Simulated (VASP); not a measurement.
All values below come from r2SCAN meta-GGA, VASP's PBE PAW potentials (set 64) (plane waves; VASP).

VASP ran on this input.

File KPOINTS:
```
Automatic mesh
0
Gamma
  11 11 6
```

INCAR:
```
# general
SYSTEM   =  Ho
PREC     =  Accurate
ENCUT    =  520
LREAL    =  .FALSE.   # projection in real space or not
LASPH    =  .TRUE.   # aspherical one-centre terms

# electronic loop
EDIFF    =  1E-6   # SCF stop (eV)
NELM     =  100
ALGO     =  Normal   # blocked Davidson
LMAXMIX  =  6
LMIXTAU  =  .TRUE.

# smearing
ISMEAR   =  1   # Methfessel-Paxton
SIGMA    =  0.1   # width (eV)

# functional
METAGGA  =  R2SCAN

# ions
IBRION   =  2   # conjugate gradients
NSW      =  60   # most ionic steps
ISIF     =  3   # ions, shape and volume
EDIFFG   =  -0.01   # ionic stop

# output
LWAVE    =  .FALSE.
LCHARG   =  .FALSE.
```

POSCAR:
```
Ho
1
    1.7900000000    -3.1003710000     0.0000000000
    1.7900000000     3.1003710000     0.0000000000
    0.0000000000     0.0000000000     5.6200000000
Ho
2
Direct
  0.3333330000   0.6666670000   0.2500000000
  0.6666670000   0.3333330000   0.7500000000
```

POTCAR, in this order: Ho_3 (PBE.64 set). Program: vasp_std.

What VASP printed:

**OSZICAR**
```
       N       E                     dE             d eps       ncg     rms          rms(c)
DAV:   1     0.449953925183E+02    0.44995E+02   -0.83655E+03  1768   0.134E+03
DAV:   2    -0.617040160599E+02   -0.10670E+03   -0.10503E+03  2255   0.587E+02
DAV:   3    -0.676834384744E+02   -0.59794E+01   -0.57721E+01  2702   0.107E+02
DAV:   4    -0.679311597029E+02   -0.24772E+00   -0.23179E+00  2902   0.151E+01
DAV:   5    -0.679369327725E+02   -0.57731E-02   -0.57448E-02  2818   0.239E+00    0.299E+01
DAV:   6    -0.660466764843E+02    0.18903E+01   -0.50931E-01  2681   0.106E+01    0.157E+01
DAV:   7    -0.645838489718E+02    0.14628E+01   -0.52457E-01  2900   0.101E+01    0.772E-01
DAV:   8    -0.659875907690E+02   -0.14037E+01   -0.48444E-01  2929   0.791E+00    0.301E+00
DAV:   9    -0.657980977946E+02    0.18949E+00   -0.58396E-02  2196   0.343E+00    0.107E+00
DAV:  10    -0.657654378884E+02    0.32660E-01   -0.24367E-03  2670   0.734E-01    0.105E+00
DAV:  11    -0.657447552625E+02    0.20683E-01   -0.11497E-02  2009   0.155E+00    0.712E-01
DAV:  12    -0.657484112140E+02   -0.36560E-02   -0.74119E-02  1984   0.330E+00    0.117E-01
DAV:  13    -0.657491385174E+02   -0.72730E-03   -0.28813E-03  2761   0.737E-01    0.174E-01
DAV:  14    -0.657491717730E+02   -0.33256E-04   -0.11356E-04  2451   0.145E-01    0.152E-01
DAV:  15    -0.657486077706E+02    0.56400E-03   -0.52268E-04  2069   0.284E-01    0.383E-01
DAV:  16    -0.657487820238E+02   -0.17425E-03   -0.59454E-04  2681   0.269E-01    0.283E-01
DAV:  17    -0.657487955296E+02   -0.13506E-04   -0.24205E-05  2549   0.573E-02    0.255E-01
DAV:  18    -0.657487633283E+02    0.32201E-04   -0.24196E-05  2029   0.517E-02    0.229E-01
DAV:  19    -0.657487599087E+02    0.34196E-05   -0.23580E-05  2701   0.583E-02    0.539E-02
DAV:  20    -0.657487314451E+02    0.28464E-04   -0.72450E-06  2465   0.344E-02    0.745E-03
DAV:  21    -0.657487425953E+02   -0.11150E-04   -0.29816E-06  1851   0.241E-02    0.159E-02
DAV:  22    -0.657487287792E+02    0.13816E-04   -0.54786E-06  2307   0.273E-02    0.682E-03
DAV:  23    -0.657487381050E+02   -0.93258E-05   -0.99324E-07  1012   0.130E-02    0.477E-03
DAV:  24    -0.657487376505E+02    0.45453E-06   -0.16378E-07   992   0.131E-02
   1 F= -.65748738E+02 E0= -.65749611E+02  d E =-.657487E+02
       N       E                     dE             d eps       ncg     rms          rms(c)
DAV:   1    -0.657605026105E+02   -0.11765E-01   -0.39465E-01  2296   0.581E+00    0.787E-01
DAV:   2    -0.657541129273E+02    0.63897E-02   -0.21915E-02  2641   0.197E+00    0.302E-01
DAV:   3    -0.657522296133E+02    0.18833E-02   -0.29066E-03  2721   0.730E-01    0.147E-01
DAV:   4    -0.657516862377E+02    0.54338E-03   -0.18574E-03  2772   0.487E-01    0.848E-02
DAV:   5    -0.657517107393E+02   -0.24502E-04   -0.29003E-04  2428   0.179E-01    0.419E-02
DAV:   6    -0.657517120540E+02   -0.13148E-05   -0.12639E-04  2505   0.130E-01    0.120E-02
DAV:   7    -0.657517129104E+02   -0.85634E-06   -0.51477E-05  2238   0.860E-02    0.529E-03
DAV:   8    -0.657517162751E+02   -0.33647E-05   -0.92658E-07  1237   0.137E-02    0.303E-03
DAV:   9    -0.657517153674E+02    0.90775E-06   -0.30516E-07  1022   0.122E-02
   2 F= -.65751715E+02 E0= -.65752280E+02  d E =-.297772E-02
       N       E                     dE             d eps       ncg     rms          rms(c)
DAV:   1    -0.657522129571E+02   -0.49668E-03   -0.17943E-02  2325   0.124E+00    0.167E-01
DAV:   2    -0.657519323941E+02    0.28056E-03   -0.94884E-04  2641   0.398E-01    0.645E-02
DAV:   3    -0.657518463908E+02    0.86003E-04   -0.13029E-04  2726   0.153E-01    0.316E-02
DAV:   4    -0.657518195947E+02    0.26796E-04   -0.82395E-05  2769   0.103E-01    0.180E-02
DAV:   5    -0.657518166665E+02    0.29282E-05   -0.15279E-05  2414   0.411E-02    0.843E-03
DAV:   6    -0.657518189119E+02   -0.22454E-05   -0.72465E-06  2474   0.310E-02    0.284E-03
DAV:   7    -0.657518169243E+02    0.19876E-05   -0.23555E-06  1717   0.186E-02    0.117E-03
DAV:   8    -0.657518176733E+02   -0.74905E-06   -0.70256E-08   932   0.419E-03
   3 F= -.65751818E+02 E0= -.65752331E+02  d E =-.308002E-02
       N       E                     dE             d eps       ncg     rms          rms(c)
DAV:   1    -0.657543426964E+02   -0.25258E-02   -0.84679E-02  2242   0.280E+00    0.336E-01
DAV:   2    -0.657529840104E+02    0.13587E-02   -0.61870E-03  2594   0.110E+00    0.164E-01
DAV:   3    -0.657524441816E+02    0.53983E-03   -0.72760E-04  2682   0.373E-01    0.827E-02
DAV:   4    -0.657523150247E+02    0.12916E-03   -0.43651E-04  2643   0.254E-01    0.439E-02
DAV:   5    -0.657523317147E+02   -0.16690E-04   -0.41598E-05  2421   0.742E-02    0.228E-02
DAV:   6    -0.657523252442E+02    0.64705E-05   -0.16323E-05  2626   0.480E-02    0.197E-03
DAV:   7    -0.657523341180E+02   -0.88738E-05   -0.85059E-06  2476   0.349E-02    0.243E-03
DAV:   8    -0.657523328349E+02    0.12831E-05   -0.14909E-07   942   0.570E-03    0.172E-03
DAV:   9    -0.657523333183E+02   -0.48336E-06   -0.62514E-08   907   0.610E-03
   4 F= -.65752333E+02 E0= -.65752850E+02  d E =-.515645E-03
       N       E                     dE             d eps       ncg     rms          rms(c)
DAV:   1    -0.657523932350E+02   -0.60400E-04   -0.21369E-03  2247   0.443E-01    0.537E-02
DAV:   2    -0.657523560906E+02    0.37144E-04   -0.15730E-04  2639   0.176E-01    0.259E-02
DAV:   3    -0.657523425983E+02    0.13492E-04   -0.18505E-05  2655   0.596E-02    0.128E-02
DAV:   4    -0.657523396198E+02    0.29785E-05   -0.10957E-05  2582   0.404E-02    0.684E-03
DAV:   5    -0.657523414776E+02   -0.18578E-05   -0.84629E-07   912   0.125E-02    0.322E-03
DAV:   6    -0.657523401335E+02    0.13441E-05   -0.35970E-07   902   0.146E-02    0.178E-03
DAV:   7    -0.657523415434E+02   -0.14099E-05   -0.10524E-07   877   0.832E-03    0.323E-04
DAV:   8    -0.657523413261E+02    0.21735E-06   -0.44238E-08   862   0.497E-03
   5 F= -.65752341E+02 E0= -.65752866E+02  d E =-.523653E-03
```

File OUTCAR:
```
------------------------ aborting loop because EDIFF is reached ----------------------------------------
  FORCE on cell =-STRESS in cart. coord.  units (eV):
  Direction    XX          YY          ZZ          XY          YZ          ZX
  --------------------------------------------------------------------------------------
  Total        0.0011516      0.0011516      0.0008493      0.0000000     -0.0000000      0.0000000
  in kB        0.0294239      0.0294239      0.0216990      0.0000000     -0.0000000      0.0000000
  external PRESSURE =       0.0268489 kB  Pullay stress =       0.0000000 kB
  volume of cell :       62.71
      direct lattice vectors                 reciprocal lattice vectors
     1.805184784 -3.126671820 -0.000000000     0.276979955 -0.159914449  0.000000000
     1.805184784  3.126671820 -0.000000000     0.276979955  0.159914449  0.000000000
    -0.000000000  0.000000000  5.554910348     0.000000000  0.000000000  0.180020907
 POSITION                                       TOTAL-FORCE (eV/Angst)
 -----------------------------------------------------------------------------------
      1.80518      1.04223      1.38873         0.000000      0.000000     -0.000000
      1.80518     -1.04223      4.16618        -0.000000     -0.000000      0.000000
 -----------------------------------------------------------------------------------
    total drift:                               -0.000003      0.000093     -0.000011
  FREE ENERGIE OF THE ION-ELECTRON SYSTEM (eV)
  ---------------------------------------------------
  free  energy   TOTEN  =       -65.7523413261 eV

  energy  without entropy=      -65.7539157935  energy(sigma->0) =      -65.75286615

 reached required accuracy - stopping structural energy minimisation
```
(Selected blocks of OUTCAR.)

File CONTCAR:
```
Ho
   1.00000000000000
     1.8051847844398896   -3.1266718195344008   -0.0000000000000000
     1.8051847844398896    3.1266718195344008   -0.0000000000000000
    -0.0000000000000000    0.0000000000000000    5.5549103484176134
  Ho
     2
Direct
     0.3333330000000032    0.6666669999999968    0.2500000000000000
     0.6666669999999968    0.3333330000000032    0.7500000000000000
```

OUTCAR:
```
 val. band max:        2.9008811503   @ k =   0.4545   0.0909   0.3333

 cond. band min:       2.9189521898   @ k =   0.2727   0.0909   0.0000


 Fermi energy:         2.9099334476

 k-point     1 :       0.0000    0.0000    0.0000
  band No.  band energies     occupation
      1     -22.3634      2.00000
      2     -21.8134      2.00000
      3     -21.8134      2.00000
      4     -21.7027      2.00000
      5     -21.7027      2.00000
      6     -21.6536      2.00000
      7      -2.6054      2.00000
      8       0.7256      2.00000
      9       3.9920     -0.00000
     10       4.9935      0.00000
     11       4.9935      0.00000
     12       5.5883      0.00000
     13       5.8018      0.00000

 k-point     2 :       0.0909    0.0000    0.0000
  band No.  band energies     occupation
      1     -22.3464      2.00000
      2     -21.8454      2.00000
      3     -21.8248      2.00000
      4     -21.7367      2.00000
      5     -21.7063      2.00000
      6     -21.6623      2.00000
      7      -2.4066      2.00000
      8       0.9114      2.00000
      9       3.7905     -0.00000
     10       4.5237     -0.00000
     11       5.1823      0.00000
     12       5.5599      0.00000
     13       5.9228      0.00000

 k-point     3 :       0.1818    0.0000    0.0000
  band No.  band energies     occupation
      1     -22.2982      2.00000
      2     -21.9316      2.00000
      3     -21.8542      2.00000
      4     -21.8253      2.00000
      5     -21.7169      2.00000
      6     -21.6882      2.00000
      7      -1.8408      2.00000
      8       1.3947      2.00000
      9       3.2981     -0.00000
     10       3.7932     -0.00000
     11       5.0640      0.00000
     12       5.4967      0.00000
     13       5.5925      0.00000

 k-point     4 :       0.2727    0.0000    0.0000
  band No.  band energies     occupation
      1     -22.2267      2.00000
      2     -22.0456      2.00000
      3     -21.9354      2.00000
...
```

The 4f electrons are frozen in the core of the lanthanide potential, so 4f levels and their magnetism are missing. Ho is a metal: the "val. band max" and "cond. band min" above are only the mesh levels nearest the Fermi energy, not the edges of a gap.

The crystal is elemental Ho in the hcp structure. This run relaxes it. Symmetry was kept, so distortions that lower it aren't found.
